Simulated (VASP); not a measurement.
Given:

```
CELL_PARAMETERS angstrom
      2.45408     0.00000     0.00000
      0.00000     4.00750     0.00000
      0.00000     0.00000    24.06537
ATOMIC_POSITIONS crystal
  Fe 0.29075 0.75000 0.33180
  Fe 0.69232 0.25000 0.37632
  Fe 0.00492 0.75000 0.42707
  Fe 0.33592 0.25000 0.47555
  Fe 0.66408 0.75000 0.52445
  Fe 0.99508 0.25000 0.57293
  Fe 0.30768 0.75000 0.62368
  Fe 0.70925 0.25000 0.66820
```
Starting moments (μB, in the order of the record's atoms Fe Fe Fe Fe Fe Fe Fe Fe): 2.5 2.5 2.5 2.5 2.5 2.5 2.5 2.5.

Calculation: PBE GGA, VASP's PBE PAW potentials (set 64) (plane waves; VASP). Settings: PREC = Normal, 400 eV cut-off, 11×7×1 Γ-centred mesh, first-order Methfessel-Paxton smearing of 0.10 eV, potentials Fe.

### Question
Estimate the cell moment, energy per atom (σ→0), band gap (on the k-mesh) with the smallest direct gap where there is one.

### Answer

```json
{
 "band gap (on the k-mesh)": "none (metal, semimetal or under 0.01 eV)",
 "cell_moment": "20.24 μB",
 "energy per atom (σ→0)": "-7.842 eV/atom"
}
```

### Question
Give the moment on each site (PAW-sphere projection).

### Answer

```tsv
site	moment (μB)
Fe1	2.81
Fe2	2.46
Fe3	2.37
Fe4	2.33
Fe5	2.33
Fe6	2.37
Fe7	2.46
Fe8	2.81
```

The absolute energy has meaning only against runs of the same code, potentials and settings.

The cell is a thin slab with vacuum, built from Fe (bcc): (211) face.
